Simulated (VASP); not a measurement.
Set up this calculation in VASP 6.6.1, as the native input.

```
Task                   : single point
Functional             : PBE
Dispersion             : D3(BJ)
Potentials or basis    : VASP PAW PBE potentials, release 64 (Hf_pv, C, O)
Cutoff                 : 520 eV
k mesh                 : 9 × 9 × 1
Occupations            : gaussian, width 0.02 eV
Spin                   : no spin polarisation
Dipole correction      : yes
Further INCAR settings : ALGO = Normal; EDIFF = 1e-06; NBANDS = 26
```

The structure of Hf2CO2 lies in POSCAR:

```
Hf2CO2
1.0
    3.2603983415      0.0000000000      0.0000000000
   -1.6301991707      2.8235877902      0.0000000000
    0.0000000000      0.0000000000     34.0000000000
Hf C O
2 1 2
Direct
    0.3333333333      0.6666666667      0.5404742270
    0.6666666667      0.3333333333      0.4595257730
    0.0000000000      0.0000000000      0.5000000000
    0.6666666667      0.3333333333      0.5680802443
    0.3333333333      0.6666666667      0.4319197557
```

The cell was built by a generator and needn't be a form met in nature.

These files were run (other wordings do the same):

INCAR

```
PREC     = Accurate       # precision mode
ENCUT    = 520            # plane-wave cutoff, eV
EDIFF    = 1E-6           # SCF threshold, eV
ISMEAR   = 0              # smearing method
SIGMA    = 0.02           # smearing width, eV
LREAL    = F              # projectors in reciprocal space
LASPH    = T              # aspherical terms in the spheres
NELM     = 100            # most SCF steps
ALGO     = Normal         # electronic algorithm
ISIF     = 2              # what is computed and relaxed
LWAVE    = F              # write WAVECAR
LCHARG   = F              # write CHGCAR
LDIPOL   = T            
IDIPOL   = 3            
DIPOL    = 0.5 0.5 0.500
GGA      = PE             # functional
IVDW     = 12             # dispersion correction
NBANDS   = 26             # bands
```

KPOINTS

```
Automatic mesh
0
Gamma
  9 9 1
```

Potentials or basis: VASP PAW PBE potentials, release 64 (Hf_pv, C, O).

Command:

```sh
$ cat potpaw_PBE.64/Hf_pv/POTCAR potpaw_PBE.64/C/POTCAR potpaw_PBE.64/O/POTCAR > POTCAR
$ mpirun -np 1 vasp_std > vasp.out
```

It gave:

The largest force is 0.175 eV/Å and the band gap on the k mesh is 1.03 eV, indirect (least direct gap 2.17 eV). The dispersion energy per atom is -0.186 eV.

Caveat: spin-orbit coupling is left out, which moves the levels of the heavy elements.

It took 120 s on 1 thread of Intel(R) Xeon(R) Platinum 8375C CPU @ 2.90GHz (Ice Lake), on a shared host, peak memory 0.46 GiB.
